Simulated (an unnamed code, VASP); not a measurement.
## AlN: VASP beside the unnamed code

One calculation is typed for both programs; each brings its own data sets. How far apart do they land? The cell is taken from a series of runs on this material, whose earlier steps may have relaxed, scaled, displaced or heated it; both programs get it as it stands.

Program: the unnamed code. Level of theory: plane waves, with VASP 6.6.1 beside it; HSE06. Results are calculated unless marked as measured.

### 1. Set-up

The structure is hexagonal, space group P6_3mc (No. 186). Conventional cell: a = 3.020 Å, b = 3.020 Å, c = 5.068 Å, α = 90.00°, β = 90.00°, γ = 120.00°. Al has 4 N at 1.86 to 1.89 Å nearest. N has 4 Al at 1.86 to 1.89 Å nearest. Farther neighbours and most contacts between anions are not listed.

### 2. The unnamed code: single point, HSE06

The unnamed code runs on its PAW soft_1 files.

With cell and atoms fixed, the geometry can't cause a difference; cores, projectors, grids and the points listed under the comparison can.

input.yaml reads:

```yaml
crystal:
  lattice:
    - [3.02007366, 0.0, 0.0]
    - [-1.51003683, 2.6154605109, 0.0]
    - [0.0, 0.0, 5.0676669103]
  atoms:
    - { symbol: Al, position: [0.3333333333, 0.6666666667, -0.0034177288] }
    - { symbol: Al, position: [0.6666666667, 0.3333333333, 0.4965822712] }
    - { symbol: "N", position: [0.6666666667, 0.3333333333, 0.1233557288] }
    - { symbol: "N", position: [0.3333333333, 0.6666666667, 0.6233557288] }
kpoints:
  mp_grid: { grid: [7, 7, 4] }
scf:
  occupations: { method: fermi_dirac, width: 0.02 }
hamiltonian:
  xc: hse06
  pseudopotentials: { kind: paw, paw: { folder: soft_1 } }
basis:
  ecutwfc: 600
output:
  forces: true
  stress: true
```

Run with:

```sh
$ dft run input.yaml --threads 8 --pin off --max-ram 18432MiB --backend cpu --events-out ev --progress --plain --runs-dir out
```

Numbers of over 12 decimals in the logs are rounded to 6 here.

Output:

```text
Warning: output.stress: scf.convergence.dr2_threshold = 1e-7 eV (the SCF's general default) is looser than the 4e-10 eV advised for a printed stress (1e-10 eV for each atom of the cell: 4). What an SCF threshold leaves in a stress goes as its square root, and in the free energy as the threshold itself, and one threshold admits the most on a small cell: [figures from the program's tests cut] Set scf.convergence.dr2_threshold to 4e-10 eV or tighter. The threshold is an SCF's pass mark: one that does not reach it within its budget of iterations ends unconverged, or closes short of it on a stop that the run arms, and scf.convergence.dr2_threshold's page says what that costs each kind of run
Warning: output.stress: scf.exx.energy_threshold = 1e-6 eV is looser than the 4e-8 eV advised for a stress under a hybrid functional (1e-8 eV for each atom of the cell: 4). Every SCF of the exchange loop can meet its threshold on dr2 while the loop round them stops early: no threshold on dr2 bounds what that leaves in the stress. Set scf.exx.energy_threshold to 4e-8 eV or tighter. The threshold is the loop's pass mark: a loop that does not reach it within its budget of cycles ends unconverged, and scf.exx.energy_threshold's page has the law
Engine: dft, aarch64-unknown-linux-gnu
Pseudopotentials: kind: paw
Pseudopotential: Al, paw, valence charge 3, recommended cutoff 420 eV (normal), soft_1/Al.paw
Pseudopotential: N, paw, valence charge 5, recommended cutoff 420 eV (normal), soft_1/N.paw
Functional definition: HSE06
  parameter a = 0.25
  parameter omega = 0.11/bohr
  exchange = pbe_x - a*pbe_x_sr(omega) + a*exact_x_sr(omega)
  correlation = pbe_c
Crystal: 4 atoms, lattice volume = 40.029 Å³
Basis set: ecut = 600 eV, 1305 PW (Γ), exchange–correlation on 50×50×90 points (8 copies of the dense FFT grid, shifted against one another)
Bands: 12, of which v1, the nominal top of the filled ones, is band 8 counted from 1 (7 counted from 0)
Symmetry: 12 space group operations
Space group: P63mc (ITA 186), of the structure as read, at distance tolerance 3.4e-5 Å
k-points: 24 of 196 (time reversal used)
Non-local potential: Al, projectors of the file, l = 0: 2, l = 1: 2, l = 2: 1
Non-local potential: N, projectors of the file, l = 0: 2, l = 1: 2, l = 2: 1
PAW form: soft (Blöchl's): semilocal exchange-correlation on the pseudo side does not see the compensation charge
PAW frozen core: Al, regenerated for the run's functional, and the local potential with it (the file was generated under x = pbe(κ = 0.804, μ = 0.219515), c = pbe(β = 0.066725))
PAW frozen core: N, regenerated for the run's functional, and the local potential with it (the file was generated under x = pbe(κ = 0.804, μ = 0.219515), c = pbe(β = 0.066725))
PAW one-centre angular grid: Al, 110 points (default); XC on 64 Gauss nodes
PAW one-centre angular grid: N, 110 points (default); XC on 64 Gauss nodes
Initial density: superposition of atomic densities (chi_scale 0.1, normalization cell, long waves kept (reshape's long-wave potential 0.00 eV rms))
Initial wavefunctions: pseudopotential atomic-orbital guess
Functional: x = pbe(κ = 0.804, μ = 0.219515), c = pbe(β = 0.066725), warm-up for x = pbe(κ = 0.804, μ = 0.219515) + 0.25 (exact − pbe) at short range (hse, ω = 0.207870 Å⁻¹), c = pbe(β = 0.066725); HSE06 as pw.x's `hse` composes it (authors' and Libxc's form: `xc: wpbeh`)
SCF iter   1: F=—  HF=-1851.462702 eV  |F-HF|=—  |Δ(HF+E_count)|=         —  Δρ=1.48e-1  dr2=1.03e1  ethr=1.00e-1  ⟨swp⟩=4.8  Hψ=1066  notcnv=0
preconditioner: auto → none  [insulator: Δε(μ)=5.886 eV  Ē_g=14.638 eV  σ=0.020 eV  W_gap=1.00  n_scr=2 (ndim 8)  ℏωp=23.5 eV  f_vac=0.000  D(μ)=0.00/eV (n_scr^D=0)]
iter 2 solved again at ethr=2.79e-3 eV; its pass at ethr=6.46e-2 eV (dr2=4.47e-1 eV) is discarded
SCF iter   2: F=—  HF=-1848.433160 eV  |F-HF|=—  |Δ(HF+E_count)|=    3.03e0  Δρ=3.75e-2  dr2=4.07e-1  ethr=2.79e-3  ⟨swp⟩=4.8  Hψ=1476  notcnv=0  defer=11
eigensolver tolerance schedule: the retry pair's looser diagonalisation over-reported the residual by 0.10 of it (diagonalisation noise at 0.10 of the residual, at the tolerance the schedule requests for it); recorded, not acted on — ethr = c·dr2/N_el stays at c = 1.0e-1
SCF iter   3: F=—  HF=-1848.350481 eV  |F-HF|=—  |Δ(HF+E_count)|=   8.27e-2  Δρ=1.45e-2  dr2=4.70e-2  ethr=2.54e-3  ⟨swp⟩=2.1  Hψ=578  notcnv=0  defer=1
SCF iter   4: F=-1848.347106 eV  HF=-1848.347198 eV  |F-HF|=9.20e-5  |Δ(HF+E_count)|=   3.28e-3  Δρ=1.00e-3  dr2=2.55e-4  ethr=2.94e-4  ⟨swp⟩=3.2  Hψ=620  notcnv=0  defer=7
SCF 1 stopped early in 4 iterations: F = -1848.347106 eV  dr2 = 2.55e-4
  greatest PAW one-centre occupation: 0.792 electrons in one spin orbital (limit 2), on the N atom at site 3 (counted from 0), in its partial waves of l = 0
Initial density: handed on by an earlier stage of this run
Initial wavefunctions: those handed on with the density
Functional: x = pbe(κ = 0.804, μ = 0.219515) + 0.25 (exact − pbe) at short range (hse, ω = 0.207870 Å⁻¹), c = pbe(β = 0.066725); HSE06 as pw.x's `hse` composes it (authors' and Libxc's form: `xc: wpbeh`)
Exchange kernel: α = 0.2500, screened, ω = 0.2079 Å⁻¹, Wigner–Seitz truncation, v(0) = 1045.6592 eV·Å³, q-mesh 7×7×4, nearest image of the exchange supercell L = 20.27 Å, pair-density grid 18×18×30, without the augmentation charges, whose exchange is taken in its separable form by FFT convolution over the k-point mesh (sized by the pseudopotential files, 24×24×45 at the most), smooth part of the exact exchange by density-matrix convolution
Frozen-core exchange: fock
SCF iter   1: F=—  HF=-1849.342770 eV  |F-HF|=—  |Δ(HF+E_count)|=         —  Δρ=7.06e-3  dr2=8.74e-3  ethr=1.59e-5  ⟨swp⟩=6.2  Hψ=1292  notcnv=0
preconditioner: auto → none  [insulator: Δε(μ)=5.917 eV  Ē_g=15.456 eV  σ=0.020 eV  W_gap=1.00  n_scr=2 (ndim 8)  ℏωp=23.5 eV  f_vac=0.000  D(μ)=0.00/eV (n_scr^D=0)]
SCF iter   2: F=—  HF=-1849.339682 eV  |F-HF|=—  |Δ(HF+E_count)|=   3.09e-3  Δρ=9.28e-4  dr2=6.10e-4  ethr=1.59e-5  ⟨swp⟩=3.0  Hψ=681  notcnv=0
SCF iter   3: F=—  HF=-1849.344277 eV  |F-HF|=—  |Δ(HF+E_count)|=   4.60e-3  Δρ=6.05e-4  dr2=1.59e-4  ethr=8.45e-7  ⟨swp⟩=4.1  Hψ=975  notcnv=0  defer=1
SCF iter   4: F=—  HF=-1849.344234 eV  |F-HF|=—  |Δ(HF+E_count)|=   4.30e-5  Δρ=1.05e-4  dr2=1.16e-5  ethr=8.45e-7  ⟨swp⟩=2.0  Hψ=482  notcnv=0
SCF iter   5: F=—  HF=-1849.344287 eV  |F-HF|=—  |Δ(HF+E_count)|=   5.33e-5  Δρ=6.33e-5  dr2=2.25e-6  ethr=2.39e-8  ⟨swp⟩=4.0  Hψ=806  notcnv=0
SCF iter   6: F=-1849.344286 eV  HF=-1849.344286 eV  |F-HF|=1.26e-7  |Δ(HF+E_count)|=   5.18e-7  Δρ=1.16e-5  dr2=3.38e-7  ethr=1.23e-8  ⟨swp⟩=3.1  Hψ=652  notcnv=0
SCF 2 stopped early in 6 iterations: F = -1849.344286 eV  dr2 = 3.38e-7
  Residual-converged pass: ⟨swp⟩=3.0  Hψ=672  notcnv=0  max |occ|·‖R‖ = 5.5e-6 eV (tolerance 6.7e-6 eV)  dr2=3.45e-7  dr2_onsite=4.23e-9  max |Δocc| = 0.0e0
  greatest PAW one-centre occupation: 0.793 electrons in one spin orbital (limit 2), on the N atom at site 3 (counted from 0), in its partial waves of l = 0
hybrid outer 1: dexx = +5.582e-3 eV, tail = 4.07e-6 eV
Exchange kernel: α = 0.2500, screened, ω = 0.2079 Å⁻¹, Wigner–Seitz truncation, v(0) = 1045.6592 eV·Å³, q-mesh 7×7×4, nearest image of the exchange supercell L = 20.27 Å, pair-density grid 18×18×30, without the augmentation charges, whose exchange is taken in its separable form by FFT convolution over the k-point mesh (sized by the pseudopotential files, 24×24×45 at the most), smooth part of the exact exchange by density-matrix convolution
Frozen-core exchange: fock
SCF iter   1: F=—  HF=-1849.344262 eV  |F-HF|=—  |Δ(HF+E_count)|=         —  Δρ=2.57e-5  dr2=2.02e-7  ethr=1.27e-7  ⟨swp⟩=5.8  Hψ=868  notcnv=0
preconditioner: auto → none  [insulator: Δε(μ)=5.972 eV  Ē_g=15.477 eV  σ=0.020 eV  W_gap=1.00  n_scr=2 (ndim 8)  ℏωp=23.5 eV  f_vac=0.000  D(μ)=0.00/eV (n_scr^D=0)]
SCF iter   2: F=—  HF=-1849.344262 eV  |F-HF|=—  |Δ(HF+E_count)|=   3.61e-8  Δρ=7.24e-6  dr2=6.21e-9  ethr=1.13e-9  ⟨swp⟩=3.0  Hψ=624  notcnv=0
SCF iter   3: F=-1849.344262 eV  HF=-1849.344262 eV  |F-HF|=1.49e-9  |Δ(HF+E_count)|=   3.97e-9  Δρ=2.49e-6  dr2=1.97e-9  ethr=3.38e-11  ⟨swp⟩=4.5  Hψ=906  notcnv=0  defer=4
SCF 3 converged in 3 iterations: F = -1849.344262 eV  dr2 = 1.97e-9
  Residual-converged pass: ⟨swp⟩=3.0  Hψ=623  notcnv=0  max |occ|·‖R‖ = 5.8e-7 eV (tolerance 6.3e-7 eV)  dr2=2.02e-9  dr2_onsite=1.61e-10  max |Δocc| = 0.0e0
hybrid outer 2: dexx = +2.806e-8 eV, tail = 4.79e-9 eV, Δε = 7.15e-4 eV (about 2.72e-5 eV left of the loop's levels), ΔF = 3.25e-4 eV/Å (tail 1.73e-4)
hybrid SCF converged: 2 outer / 9 inner (+4 warm-up), last move |dexx| = 2.81e-8 eV, tail = 4.79e-9 eV
Stability not checked: this state was not tested for a lower state beside it, because the functional holds exact exchange (a hybrid, or Hartree-Fock), whose exchange loop this test does not read (fock_operator; see scf.lower_state_search)
Free energy (F): -1849.344262 eV
Frozen-core exchange: fock
Harris-Foulkes:  -1849.344262 eV  (|F-HF|=1.49e-9)
Internal energy: -1849.344262 eV  (E = F + TS)
E sigma→0 (E₀):  -1849.344262 eV
Fermi energy:    9.561762 eV
--- Per-component energies (eV) ---
  E_band       = 13.519317
  E_kinetic    = 318.147917
  E_local      = -411.834757  (includes V_loc(G=0)·N_el)
  E_nonlocal   = 87.958370
  E_hartree    = 153.547518
  E_xc         = -161.721985
  E_vxc        = -173.460129  (∫ρ·V_xc dr)
  E_exx        = -36.223887  (= α·E_x^exact, valence–valence)
  E_paw        = -1198.565382  (= ΣΔE_a)
  E_vpaw       = -41.938518  (= ΣTr[D̂ρ^β])
  E_aug_tail   = 0.000047  (compensation charges beyond the density's cutoff)
  E_ewald      = -600.518114
  E_core_change = -0.133989  (= ΣΔE_core)
  E_smearing   = -0.000000  (= −TS)
  E_closure    = 0.000001  (closes the sum)
  Σ components = -1849.344262   (vs F -1849.344262, Δ=-2.27e-13)
--- Forces (eV/Å), atoms counted from 1 ---
  atom   1  Al     0.00000000    -0.00000000     0.03527950
  atom   2  Al     0.00000000     0.00000000     0.03527950
  atom   3  N      0.00000000     0.00000000    -0.03528119
  atom   4  N      0.00000000     0.00000000    -0.03528119
  max |Σ_I F_I| component: 3.38e-6 eV/Å
--- Stress (GPa, compression-positive) ---
       13.970440       0.000000       0.000000
        0.000000      13.970440       0.000000
        0.000000       0.000000      -2.211811
  P = ⅓ Tr σ = 8.5764 GPa (85.764 kbar)
--- Band table (eV; the first three rows and the last of 24) ---
  k-point 0: bands = ["-10.2395", "-8.0402", "-0.1764", "5.9819", "5.9819", "6.3581", "6.5680", "6.5680", "12.5403", "15.6843"]
  k-point 1: bands = ["-9.9953", "-8.4795", "0.6879", "5.0842", "6.0638", "6.0638", "6.4781", "6.4781", "13.5832", "15.7397"]
  k-point 2: bands = ["-9.3254", "-9.3254", "2.7391", "2.7391", "6.2669", "6.2669", "6.2669", "6.2669", "15.1659", "15.1659"]
  k-point 23: bands = ["-7.4230", "-7.4230", "1.2844", "1.2844", "2.8474", "2.8474", "5.5209", "5.5209", "14.9362", "14.9362"]
  guard bands above this table: 2 of the run's 12 bands. The solve was not asked for them (output.publish_guard_bands: true or output.eigenvalues: true publishes all)
```

Together with a second run for the bands (not shown), it took 3.2 min on 8 threads of Arm Neoverse V1, shared host.

Reading the cycles: dr2 is the Hartree energy of the density residual (eV), the measure of convergence; HF is the Harris–Foulkes estimate of the energy, which meets the free energy F at convergence.

The run ends at a pressure of 8.58 GPa, with forces up to 0.035 eV/Å.

(Part 1 of 2 ends here.)

[Lines on the potential files, build, host, timing and source positions are cut from VASP's logs without a mark.]

[Logs are printed without paths, hosts, clocks, repeated set-up lines and the standing remarks that a program may print on its own settings, such as how far it seeks lower states.]

[Hosts, paths, dates, database ids (printed as entryN), source tags and the programs' standing remarks are cut or masked in the printed files.]

[VASP runs that did not converge can be left out without a line of their own.]
